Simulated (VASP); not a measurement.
# Ni5C2 in VASP: settings compared

Aim: see how the results for Ni5C2 move with the level of theory and the settings. Levels: r2SCAN+rVV10, SCAN+rVV10. Tasks: single point.

All numbers are computed with VASP 6.6.1; they aren't measurements. Logs are shortened: lines on timing, memory, paths and dates and some standing lists are left out, and cuts for length are marked.

## (1) Starting point

The cell holds a slab with vacuum, 7 atoms: a = 2.492 Å, b = 2.492 Å, c = 23.256 Å, α = 90.00°, β = 90.00°, γ = 120.00°.

The cell was built by a generator and needn't be a form met in nature.

## (2) Single point, r2SCAN+rVV10, collinear spin, ferromagnetic start

File INCAR:

```
SYSTEM = Ni5C2
PREC = Accurate
ENCUT = 520
EDIFF = 1E-6
ISMEAR = -1
SIGMA = 0.05
LREAL = .FALSE.
LASPH = .TRUE.
NELM = 150
ALGO = Normal
ISIF = 2
LWAVE = .FALSE.
LCHARG = .FALSE.
ISPIN = 2
MAGMOM = 1 1 1 1 1 0 0
LORBIT = 11
LMAXMIX = 4
METAGGA = R2SCAN
LMIXTAU = .TRUE.
LUSE_VDW = .TRUE.
IVDW_NL = 2
BPARAM = 11.95
CPARAM = 0.0093
NBANDS = 42
```

File KPOINTS:

```
Automatic mesh
0
G
  12 12 1
  0 0 0
```

File POSCAR:

```
Ni5C2
1.0
    2.4920000000      0.0000000000      0.0000000000
   -1.2460000000      2.1581353062      0.0000000000
    0.0000000000      0.0000000000     23.2560000000
Ni C
5 2
Direct
    0.0000000000      0.0000000000      0.2794977640
    0.3333333333      0.6666666667      0.3669590643
    0.6666666667      0.3333333333      0.4544203646
    0.0000000000      0.0000000000      0.5418816649
    0.3333333333      0.6666666667      0.6293429653
    0.3333333333      0.6666666667      0.7205022360
    0.6666666667      0.3333333333      0.7205022360
```

Potentials or basis: VASP PAW PBE potentials, release 64 (Ni, C).

The run is started by

```console
$ cat potpaw_PBE.64/Ni/POTCAR potpaw_PBE.64/C/POTCAR > POTCAR
$ mpirun -np 1 vasp_std > vasp.out
```

OUTCAR:

```text
SYSTEM = Ni5C2
   PREC = Accurate
   ENCUT = 520
   EDIFF = 1E-6
   ISMEAR = -1
   LREAL = .FALSE.
   LASPH = .TRUE.
   NELM = 150
   ISIF = 2
   ISPIN = 2
   LORBIT = 11
   METAGGA = R2SCAN
   IVDW_NL = 2
   BPARAM = 11.95

 ion  position               nearest neighbor table
   1  0.000  0.000  0.279-   2 2.49   2 2.49   2 2.49
   2  0.333  0.667  0.367-   3 2.49   1 2.49   3 2.49   1 2.49   1 2.49   3 2.49
   3  0.667  0.333  0.454-   2 2.49   2 2.49   4 2.49   4 2.49   4 2.49   2 2.49
   4  0.000  0.000  0.542-   3 2.49   3 2.49   3 2.49   5 2.49   5 2.49   5 2.49
   5  0.333  0.667  0.629-   6 2.12   4 2.49   4 2.49   4 2.49   7 2.56   7 2.56   7 2.56
   6  0.333  0.667  0.721-   7 1.44   7 1.44   7 1.44   5 2.12
   7  0.667  0.333  0.721-   6 1.44   6 1.44   6 1.44   5 2.56   5 2.56   5 2.56

  LATTYP: Found a hexagonal cell.
 ALAT       =     2.4920000000
 C/A-ratio  =     9.3322632424

  Lattice vectors:

 A1 = (   2.4920000000,   0.0000000000,   0.0000000000)
 A2 = (  -1.2460000000,   2.1581353062,   0.0000000000)
 A3 = (   0.0000000000,   0.0000000000,  23.2560000000)

Analysis of symmetry for initial positions (statically):
=====================================================================
 Subroutine PRICEL returns:
 Original cell was already a primitive cell.

 Routine SETGRP: Setting up the symmetry group for a
 hexagonal supercell.

 Subroutine GETGRP returns: Found  6 space group operations
 (whereof  6 operations were pure point group operations)
 out of a pool of 24 trial point group operations.

The static configuration has the point symmetry C_3v.

Analysis of symmetry for dynamics (positions and initial velocities):
=====================================================================
 Subroutine PRICEL returns:
 Original cell was already a primitive cell.

 Routine SETGRP: Setting up the symmetry group for a
 hexagonal supercell.

 Subroutine GETGRP returns: Found  6 space group operations
 (whereof  6 operations were pure point group operations)
 out of a pool of 24 trial point group operations.

The dynamic configuration has the point symmetry C_3v.

Analysis of structural, dynamic, and magnetic symmetry:
=====================================================================
 Subroutine PRICEL returns:
 Original cell was already a primitive cell.

 Routine SETGRP: Setting up the symmetry group for a
 hexagonal supercell.

[... 147 lines left out ...]

 number of electron      58.0000005 magnetization       3.7289268

 Free energy of the ion-electron system (eV)
  ---------------------------------------------------
  ext. energy  EPLUGINS =         0.00000000
  ---------------------------------------------------
  free energy    TOTEN  =       -76.69753907 eV

  energy without entropy =      -76.66447678  energy(sigma->0) =      -76.68100792

 E-fermi :   3.1254     XC(G=0):  -8.2805

 val. band max:        3.1226100717   @ k =   0.1667   0.1667   0.0000
 cond. band min:       3.1258623330   @ k =   0.0833  -0.0000   0.0000
 fundamental gap:      0.0032522614
 Fermi energy:         3.1253952553

 spin component 1

 k-point     1 :       0.0000    0.0000    0.0000
  band No.  band energies     occupation
      1     -18.7947      1.00000
      2      -7.1672      1.00000
      3      -5.8735      1.00000
      4      -4.8393      1.00000
      5      -3.4233      1.00000
      6      -2.4181      1.00000
[... 825 lines left out ...]
     40      11.4566      0.00000
     41      12.5638      0.00000
 Fermi energy:         3.1253952553

 spin component 2

 k-point     1 :       0.0000    0.0000    0.0000
  band No.  band energies     occupation
      1     -18.7847      1.00000
      2      -7.2226      1.00000
      3      -6.1209      1.00000
      4      -5.0609      1.00000
      5      -3.5305      1.00000
      6      -2.2151      1.00000
[... 825 lines left out ...]
     40      11.7302      0.00000
     41      13.0070      0.00000
 [bands above 41 left out]

------------------------ aborting loop because EDIFF is reached ----------------------------------------

  FORCE on cell =-STRESS in cart. coord.  units (eV):
  Direction    XX          YY          ZZ          XY          YZ          ZX
  --------------------------------------------------------------------------------------
  -------------------------------------------------------------------------------------
  Total       -3.3917947     -3.3917947     -2.5009801      0.0000000     -0.0000000      0.0000000
  in kB      -43.4488626    -43.4488626    -32.0375351      0.0000000     -0.0000000      0.0000000
  external PRESSURE =     -39.6450867 kB  Pullay stress =       0.0000000 kB

 VOLUME and BASIS-vectors are now :
 -----------------------------------------------------------------------------
  energy-cutoff  :      520.00
  volume of cell :      125.07
      direct lattice vectors                 reciprocal lattice vectors
     2.492000000  0.000000000  0.000000000     0.401284109  0.231681488  0.000000000
    -1.246000000  2.158135306  0.000000000     0.000000000  0.463362977  0.000000000
     0.000000000  0.000000000 23.256000000     0.000000000  0.000000000  0.042999656

 POSITION                                       TOTAL-FORCE (eV/Angst)
 -----------------------------------------------------------------------------------
      0.00000      0.00000      6.50000        -0.000000      0.000000      0.403889
     -0.00000      1.43876      8.53400        -0.000000     -0.000000     -0.162667
      1.24600      0.71938     10.56800         0.000000     -0.000000      0.001229
      0.00000      0.00000     12.60200         0.000000      0.000000      0.103836
     -0.00000      1.43876     14.63600         0.000000      0.000000     -0.370029
     -0.00000      1.43876     16.75600        -0.000000      0.000000      0.117119
      1.24600      0.71938     16.75600        -0.000000      0.000000     -0.093378
 -----------------------------------------------------------------------------------
    total drift:                                0.000002     -0.000002      0.003021

  FREE ENERGIE OF THE ION-ELECTRON SYSTEM (eV)
  ---------------------------------------------------
  free  energy   TOTEN  =       -76.6975390737 eV

  energy  without entropy=      -76.6644767758  energy(sigma->0) =      -76.68100792

 total charge

# of ion       s       p       d       tot
------------------------------------------
    1        0.506   0.400   8.292   9.198
    2        0.509   0.518   8.286   9.313
    3        0.512   0.514   8.321   9.347
    4        0.510   0.528   8.276   9.313
    5        0.482   0.491   8.391   9.364
    6        0.863   1.783   0.000   2.646
    7        0.868   1.736   0.000   2.604
--------------------------------------------------
tot          4.250   5.970  41.565  51.785

 magnetization (x)

# of ion       s       p       d       tot
------------------------------------------
    1       -0.005  -0.037   0.866   0.824
    2       -0.007  -0.045   0.892   0.841
    3       -0.012  -0.046   0.753   0.695
    4       -0.006  -0.038   0.879   0.835
    5       -0.010  -0.039   0.692   0.642
    6       -0.004  -0.036   0.000  -0.040
    7        0.005   0.042   0.000   0.047
--------------------------------------------------
tot         -0.039  -0.200   4.082   3.843
```

OSZICAR:

```text
N       E                     dE             d eps       ncg     rms          rms(c)
DAV:   1     0.437965121693E+03    0.43797E+03   -0.26406E+04  3192   0.164E+03
DAV:   2    -0.365907244634E+02   -0.47456E+03   -0.43964E+03  3278   0.361E+02
DAV:   3    -0.897243008519E+02   -0.53134E+02   -0.49838E+02  3638   0.148E+02
[... 13 lines left out ...]
DAV:  57    -0.766975347740E+02   -0.41429E-05   -0.62274E-07  2338   0.596E-03    0.829E-04
DAV:  58    -0.766975361000E+02   -0.13260E-05   -0.30566E-07  2176   0.417E-03    0.895E-04
DAV:  59    -0.766975375073E+02   -0.14073E-05   -0.27761E-07  2190   0.393E-03    0.868E-04
DAV:  60    -0.766975388082E+02   -0.13009E-05   -0.61759E-07  2300   0.576E-03    0.829E-04
DAV:  61    -0.766975390737E+02   -0.26555E-06   -0.19652E-07  2068   0.336E-03
   1 F= -.76697539E+02 E0= -.76681008E+02  d E =-.330623E-01  mag=     3.7289
```

stdout:

```text
POSCAR found type information on POSCAR NiC
 POSCAR found :  2 types and       7 ions
 scaLAPACK will be used
 -----------------------------------------------------------------------------
|                                                                             |
|                                                                             |
[... 26 lines left out ...]
Total rVV10 correction in eV:      1.5849062    64.1796315
Total rVV10 correction in eV:      1.4876615    64.1832464
Total rVV10 correction in eV:      1.5053274    64.1889985
Total rVV10 correction in eV:      1.5092869    64.1959857
Total rVV10 correction in eV:      1.5082571    64.1970648
Total rVV10 correction in eV:      1.5104342    64.1994447
[... 51 lines left out ...]
Total rVV10 correction in eV:      1.5315719    64.1796269
Total rVV10 correction in eV:      1.5315753    64.1796277
```

Wall time 48 min (1 thread of Intel Xeon Platinum 8488C (Sapphire Rapids), shared host); peak memory 0.7 GiB.

What came out:

| Quantity | Value |
| --- | --- |
| Free energy | -76.6975 eV |
| Largest force | 0.404 eV/Å |
| Band gap on the k mesh | none (metal or under the smearing width) |
| Net moment | 3.73 μB per cell |
| Site moments | Ni +0.82, +0.84, +0.69, +0.83, +0.64; C -0.04, +0.05 μB |
| Valence electrons inside the program's atomic spheres | Ni 9.20, 9.31, 9.35, 9.36; C 2.65, 2.60 |

Forces in eV/Å, atoms in the order of the input:
```
Ni   0.000  0.000  0.404
Ni   0.000  0.000 -0.163
Ni   0.000  0.000  0.001
Ni   0.000  0.000  0.104
Ni   0.000  0.000 -0.370
C    0.000  0.000  0.117
C    0.000  0.000 -0.093
```

Levels at points of the mesh, in eV from the Fermi level:
Spin up:
| k point | band 27 | band 28 | band 29 | band 30 | band 31 | band 32 | band 33 | band 34 | band 35 | band 36 |
| --- | --- | --- | --- | --- | --- | --- | --- | --- | --- | --- |
| (0.00, 0.00, 0.00) | -1.76 | -1.45 | -1.45 | -1.30 | -1.30 | -1.15 | -1.15 | -0.41 | 2.33 | 3.91 |
| (0.50, 0.00, 0.00) | -0.92 | -0.91 | -0.87 | -0.34 | 0.72 | 1.65 | 2.23 | 2.46 | 3.20 | 5.89 |
Spin down:
| k point | band 24 | band 25 | band 26 | band 27 | band 28 | band 29 |
| --- | --- | --- | --- | --- | --- | --- |
| (0.00, 0.00, 0.00) | -0.94 | -0.94 | -0.82 | -0.82 | -0.66 | -0.65 |
| (0.50, 0.00, 0.00) | -0.17 | 0.22 | 0.29 | 0.37 | 0.51 | 0.61 |

Caveat: the PAW data sets were made with another functional, which shifts forces and pressure a little.

## (3) Single point, SCAN+rVV10, collinear spin, ferromagnetic start

Edit INCAR of step 2 so:

```diff
@@ -17,3 +17,3 @@
 LMAXMIX = 4
-METAGGA = R2SCAN
+METAGGA = SCAN
 LMIXTAU = .TRUE.
@@ -21,3 +21,3 @@
 IVDW_NL = 2
-BPARAM = 11.95
+BPARAM = 15.7
 CPARAM = 0.0093
```

KPOINTS is that of step 2.

POSCAR is that of step 2.

Potentials or basis: VASP PAW PBE potentials, release 64 (Ni, C).

The run is started by

```console
$ cat potpaw_PBE.64/Ni/POTCAR potpaw_PBE.64/C/POTCAR > POTCAR
$ mpirun -np 1 vasp_std > vasp.out
```

Run time: 57 min. Hardware: 1 thread of Intel Xeon Platinum 8488C (Sapphire Rapids), shared host; peak memory 0.69 GiB.

Results (log left out):

* Free energy: -98.4712 eV
* Largest force: 0.472 eV/Å
* Band gap on the k mesh: none (metal or under the smearing width)
* Net moment: 3.80 μB per cell
* Site moments: Ni +0.79, +0.94, +0.61, +0.95, +0.62; C -0.08, +0.09 μB
* Valence electrons inside the program's atomic spheres: Ni 9.20, 9.29, 9.36, 9.28, 9.37; C 2.64, 2.60

Forces on the atoms (eV/Å):
```
Ni   0.000  0.000  0.472
Ni   0.000  0.000 -0.074
Ni   0.000  0.000 -0.086
Ni   0.000  0.000  0.128
Ni   0.000  0.000 -0.387
C    0.000  0.000  0.058
C    0.000  0.000 -0.111
```

Levels at points of the mesh, in eV from the Fermi level:
Spin up:
```
           k point  band 27  band 28  band 29  band 30  band 31  band 32  band 33  band 34  band 35  band 36
(0.00, 0.00, 0.00)    -1.99    -1.50    -1.50    -1.32    -1.32    -1.18    -1.18    -0.58     2.19     3.81
(0.50, 0.00, 0.00)    -0.95    -0.88    -0.78    -0.43     0.60     1.50     2.03     2.26     3.05     5.69
```
Spin down:
```
           k point  band 24  band 25  band 26  band 27  band 28  band 29
(0.00, 0.00, 0.00)    -1.08    -1.08    -0.97    -0.97    -0.85    -0.85
(0.50, 0.00, 0.00)    -0.34     0.23     0.30     0.45     0.56     0.69
```

Caveat: the PAW data sets were made with another functional, which shifts forces and pressure a little.
